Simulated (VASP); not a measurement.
Method: PBE GGA, VASP's PBE PAW potentials (set 64) (plane waves; VASP).

VASP input:

POSCAR:
```
SiS2
1.0
 -2.7972513281   3.0404166554   5.2986862893
  2.7972513281  -3.0404166554   5.2986862893
  2.7972513281   3.0404166554  -5.2986862893
Si S
2 4
Cart
  4.1958769922  -0.0000000000  -0.0000000000
  1.3986256641   0.0000000000   0.0000000000
  2.7972513281   1.8814933801   4.1514802427
  2.7972513281   1.1589232753  -1.1472060466
  0.0000000000   1.8814933801   6.4458923359
  0.0000000000   1.1589232753   1.1472060466
```

**INCAR**
```
# general
SYSTEM = SiS2
PREC   = Accurate
ENCUT  = 400   # plane-wave cut-off (eV)
LREAL  = .FALSE.
LASPH  = .TRUE.   # aspherical one-centre terms

# electronic loop
EDIFF  = 1E-6
NELM   = 100   # most electronic steps
ALGO   = Normal

# smearing
ISMEAR = 0   # Gaussian
SIGMA  = 0.05   # width (eV)

# functional
GGA    = PE

# ions
IBRION = 2   # conjugate gradients
NSW    = 60   # most ionic steps
ISIF   = 3
EDIFFG = -0.02

# output
LWAVE  = .FALSE.
LCHARG = .FALSE.
```

### KPOINTS
```
K-points
0
G
5 5 5
0 0 0
```

POTCAR, in this order: Si S (PBE.64 set). Program: vasp_std.

Output

### OSZICAR
```
...
       N       E                     dE             d eps       ncg     rms          rms(c)
DAV:   1    -0.314412586298E+02   -0.27186E-02   -0.13388E-01  1080   0.185E+00    0.290E-01
DAV:   2    -0.314392090598E+02    0.20496E-02   -0.56888E-03  1280   0.469E-01    0.161E-01
DAV:   3    -0.314384935750E+02    0.71548E-03   -0.16973E-03  1240   0.199E-01    0.781E-02
DAV:   4    -0.314384207161E+02    0.72859E-04   -0.26737E-04  1412   0.839E-02    0.433E-02
DAV:   5    -0.314384124210E+02    0.82951E-05   -0.17883E-05  1580   0.274E-02    0.193E-02
DAV:   6    -0.314384116035E+02    0.81756E-06   -0.36220E-06  1176   0.113E-02
   6 F= -.31438412E+02 E0= -.31438412E+02  d E =-.322893E-03
       N       E                     dE             d eps       ncg     rms          rms(c)
DAV:   1    -0.314399365493E+02   -0.15241E-02   -0.64521E-02  1080   0.129E+00    0.205E-01
DAV:   2    -0.314389383685E+02    0.99818E-03   -0.27598E-03  1268   0.326E-01    0.109E-01
DAV:   3    -0.314385931739E+02    0.34519E-03   -0.83286E-04  1236   0.139E-01    0.524E-02
DAV:   4    -0.314385672824E+02    0.25891E-04   -0.12375E-04  1412   0.575E-02    0.317E-02
DAV:   5    -0.314385693858E+02   -0.21033E-05   -0.79919E-06  1264   0.184E-02    0.138E-02
DAV:   6    -0.314385716391E+02   -0.22534E-05   -0.16267E-06   784   0.808E-03    0.350E-03
DAV:   7    -0.314385720207E+02   -0.38157E-06   -0.25696E-07   608   0.345E-03
   7 F= -.31438572E+02 E0= -.31438572E+02  d E =-.483310E-03
       N       E                     dE             d eps       ncg     rms          rms(c)
DAV:   1    -0.314391348903E+02   -0.56325E-03   -0.24377E-02  1080   0.767E-01    0.129E-01
DAV:   2    -0.314389253131E+02    0.20958E-03   -0.13311E-03  1160   0.225E-01    0.642E-02
DAV:   3    -0.314388494571E+02    0.75856E-04   -0.10622E-04  1136   0.554E-02    0.365E-02
DAV:   4    -0.314388260996E+02    0.23358E-04   -0.86395E-05  1200   0.449E-02    0.168E-02
DAV:   5    -0.314388241447E+02    0.19549E-05   -0.74375E-06  1236   0.186E-02    0.822E-03
DAV:   6    -0.314388232482E+02    0.89648E-06   -0.12483E-06   700   0.675E-03
   8 F= -.31438823E+02 E0= -.31438823E+02  d E =-.251227E-03
       N       E                     dE             d eps       ncg     rms          rms(c)
DAV:   1    -0.314422992286E+02   -0.34751E-02   -0.21765E-01  1080   0.229E+00    0.391E-01
DAV:   2    -0.314403959306E+02    0.19033E-02   -0.11830E-02  1160   0.671E-01    0.189E-01
DAV:   3    -0.314397176047E+02    0.67833E-03   -0.94043E-04  1136   0.165E-01    0.108E-01
DAV:   4    -0.314395181088E+02    0.19950E-03   -0.78561E-04  1200   0.135E-01    0.498E-02
DAV:   5    -0.314395157906E+02    0.23182E-05   -0.65889E-05  1240   0.554E-02    0.249E-02
DAV:   6    -0.314395116429E+02    0.41477E-05   -0.12624E-05  1244   0.200E-02    0.161E-02
DAV:   7    -0.314395108232E+02    0.81972E-06   -0.40161E-06  1208   0.106E-02
   9 F= -.31439511E+02 E0= -.31439511E+02  d E =-.938802E-03
       N       E                     dE             d eps       ncg     rms          rms(c)
DAV:   1    -0.314516187648E+02   -0.12107E-01   -0.86829E-01  1080   0.457E+00    0.790E-01
DAV:   2    -0.314441006905E+02    0.75181E-02   -0.46986E-02  1160   0.134E+00    0.382E-01
DAV:   3    -0.314414229037E+02    0.26778E-02   -0.36124E-03  1132   0.323E-01    0.222E-01
DAV:   4    -0.314406012434E+02    0.82166E-03   -0.32974E-03  1188   0.275E-01    0.968E-02
DAV:   5    -0.314406067757E+02   -0.55324E-05   -0.26135E-04  1244   0.110E-01    0.513E-02
DAV:   6    -0.314405955216E+02    0.11254E-04   -0.49667E-05  1248   0.394E-02    0.348E-02
DAV:   7    -0.314405927648E+02    0.27568E-05   -0.10682E-05  1312   0.177E-02    0.126E-02
DAV:   8    -0.314405932405E+02   -0.47573E-06   -0.33061E-06  1012   0.102E-02
  10 F= -.31440593E+02 E0= -.31440593E+02  d E =-.202122E-02
       N       E                     dE             d eps       ncg     rms          rms(c)
DAV:   1    -0.314846045758E+02   -0.44012E-01   -0.34382E+00  1080   0.909E+00    0.161E+00
DAV:   2    -0.314555053945E+02    0.29099E-01   -0.18461E-01  1156   0.267E+00    0.775E-01
DAV:   3    -0.314451194390E+02    0.10386E-01   -0.13318E-02  1144   0.623E-01    0.466E-01
DAV:   4    -0.314415909099E+02    0.35285E-02   -0.14326E-02  1184   0.570E-01    0.186E-01
DAV:   5    -0.314416378358E+02   -0.46926E-04   -0.10289E-03  1244   0.219E-01    0.106E-01
DAV:   6    -0.314416127225E+02    0.25113E-04   -0.20200E-04  1244   0.789E-02    0.783E-02
DAV:   7    -0.314416051408E+02    0.75817E-05   -0.20803E-05  1436   0.268E-02    0.375E-02
DAV:   8    -0.314416038917E+02    0.12491E-05   -0.27361E-05  1204   0.266E-02    0.118E-02
DAV:   9    -0.314416044111E+02   -0.51939E-06   -0.40823E-06  1140   0.133E-02
  11 F= -.31441604E+02 E0= -.31441604E+02  d E =-.303239E-02
       N       E                     dE             d eps       ncg     rms          rms(c)
DAV:   1    -0.314473677308E+02   -0.57638E-02   -0.20188E-01  1080   0.225E+00    0.426E-01
DAV:   2    -0.314431706141E+02    0.41971E-02   -0.11701E-02  1156   0.606E-01    0.228E-01
DAV:   3    -0.314419592391E+02    0.12114E-02   -0.28363E-03  1140   0.250E-01    0.913E-02
DAV:   4    -0.314418502323E+02    0.10901E-03   -0.31237E-04  1316   0.899E-02    0.658E-02
DAV:   5    -0.314418329780E+02    0.17254E-04   -0.18994E-05  1292   0.324E-02    0.110E-02
DAV:   6    -0.314418285475E+02    0.44305E-05   -0.18209E-05  1208   0.214E-02    0.657E-03
DAV:   7    -0.314418283650E+02    0.18249E-06   -0.71091E-07   676   0.638E-03
  12 F= -.31441828E+02 E0= -.31441828E+02  d E =-.223954E-03
       N       E                     dE             d eps       ncg     rms          rms(c)
DAV:   1    -0.314422732792E+02   -0.44473E-03   -0.15172E-02  1080   0.618E-01    0.118E-01
DAV:   2    -0.314419527166E+02    0.32056E-03   -0.88996E-04  1136   0.167E-01    0.624E-02
DAV:   3    -0.314418635315E+02    0.89185E-04   -0.21311E-04  1136   0.685E-02    0.251E-02
DAV:   4    -0.314418591376E+02    0.43939E-05   -0.23034E-05  1320   0.245E-02    0.189E-02
DAV:   5    -0.314418614891E+02   -0.23514E-05   -0.12450E-06   748   0.890E-03    0.246E-03
DAV:   6    -0.314418620891E+02   -0.60005E-06   -0.11681E-06   636   0.629E-03
  13 F= -.31441862E+02 E0= -.31441862E+02  d E =-.257678E-03
       N       E                     dE             d eps       ncg     rms          rms(c)
DAV:   1    -0.314422223183E+02   -0.36083E-03   -0.20867E-02  1080   0.721E-01    0.115E-01
DAV:   2    -0.314420628326E+02    0.15949E-03   -0.12140E-03  1248   0.208E-01    0.602E-02
DAV:   3    -0.314420068091E+02    0.56023E-04   -0.74046E-05  1212   0.471E-02    0.339E-02
DAV:   4    -0.314419865603E+02    0.20249E-04   -0.68913E-05  1180   0.398E-02    0.152E-02
DAV:   5    -0.314419847634E+02    0.17969E-05   -0.49796E-06  1248   0.153E-02    0.783E-03
DAV:   6    -0.314419838569E+02    0.90651E-06   -0.82059E-07   624   0.534E-03
  14 F= -.31441984E+02 E0= -.31441984E+02  d E =-.121768E-03
       N       E                     dE             d eps       ncg     rms          rms(c)
DAV:   1    -0.314443275806E+02   -0.23428E-02   -0.18669E-01  1080   0.216E+00    0.346E-01
DAV:   2    -0.314428700832E+02    0.14575E-02   -0.10812E-02  1244   0.622E-01    0.178E-01
DAV:   3    -0.314423685144E+02    0.50157E-03   -0.65981E-04  1216   0.140E-01    0.100E-01
DAV:   4    -0.314421958286E+02    0.17269E-03   -0.62615E-04  1172   0.120E-01    0.454E-02
DAV:   5    -0.314421918975E+02    0.39311E-05   -0.44411E-05  1260   0.459E-02    0.239E-02
DAV:   6    -0.314421883537E+02    0.35438E-05   -0.86628E-06  1252   0.160E-02    0.165E-02
DAV:   7    -0.314421872920E+02    0.10617E-05   -0.11369E-06   720   0.667E-03    0.569E-03
DAV:   8    -0.314421875191E+02   -0.22705E-06   -0.16695E-06   632   0.667E-03
  15 F= -.31442188E+02 E0= -.31442188E+02  d E =-.325430E-03
```

OUTCAR:
```
------------------------ aborting loop because EDIFF is reached ----------------------------------------
  FORCE on cell =-STRESS in cart. coord.  units (eV):
  Direction    XX          YY          ZZ          XY          YZ          ZX
  --------------------------------------------------------------------------------------
  Total       -0.1161933      0.0605330     -0.0042310      0.0000000     -0.0000000      0.0000000
  in kB       -0.9793625      0.5102168     -0.0356623      0.0000000     -0.0000000      0.0000000
  external PRESSURE =      -0.1682693 kB  Pullay stress =       0.0000000 kB
  volume of cell :      190.09
      direct lattice vectors                 reciprocal lattice vectors
    -2.796224112  3.104928473  5.473492173     0.000000000  0.161034305  0.091349359
     2.796224112 -3.104928473  5.473492173     0.178812563  0.000000000  0.091349359
     2.796224112  3.104928473 -5.473492173     0.178812563  0.161034305  0.000000000
 POSITION                                       TOTAL-FORCE (eV/Angst)
 -----------------------------------------------------------------------------------
      4.19434      0.00000      0.00000         0.000000      0.000000     -0.000000
      1.39811      0.00000      0.00000        -0.000000      0.000000     -0.000000
      2.79622      1.95577      4.31769         0.000000     -0.008724      0.006394
      2.79622      1.14916     -1.15581         0.000000      0.008724      0.006394
      0.00000      1.95577      6.62930        -0.000000     -0.008724     -0.006394
      0.00000      1.14916      1.15581         0.000000      0.008724     -0.006394
 -----------------------------------------------------------------------------------
    total drift:                               -0.000000     -0.000000      0.000000
  FREE ENERGIE OF THE ION-ELECTRON SYSTEM (eV)
  ---------------------------------------------------
  free  energy   TOTEN  =       -31.4421875191 eV

  energy  without entropy=      -31.4421875191  energy(sigma->0) =      -31.44218752

 reached required accuracy - stopping structural energy minimisation
```
(Selected blocks of OUTCAR.)

**CONTCAR**
```
SiS2
   1.00000000000000
    -2.7962241116967710    3.1049284726940454    5.4734921731078217
     2.7962241116967710   -3.1049284726940454    5.4734921731078217
     2.7962241116967710    3.1049284726940454   -5.4734921731078217
  Si              S
     2     4
Direct
     0.0000000000000000    0.7500000000000000    0.7500000000000000
     0.0000000000000000    0.2500000000000000    0.2500000000000000
     0.7093638415709557    0.8944177567703898    0.8149460848005659
     0.0794716719698242    0.3944177567703900    0.6850539151994341
     0.9205283280301757    0.6055822432296102    0.3149460848005656
     0.2906361584290444    0.1055822432296101    0.1850539151994343
```

Energy and stress use the plane-wave basis of the starting cell. Without a dispersion term in the relaxation, distances and binding between the weakly bound layers, chains or molecules are unreliable, and so is what depends on them.

The compound is SiS2 in the sg72 structure. This run relaxes it. Symmetry was kept, so distortions that lower it aren't found. The start is the result of an earlier pass.
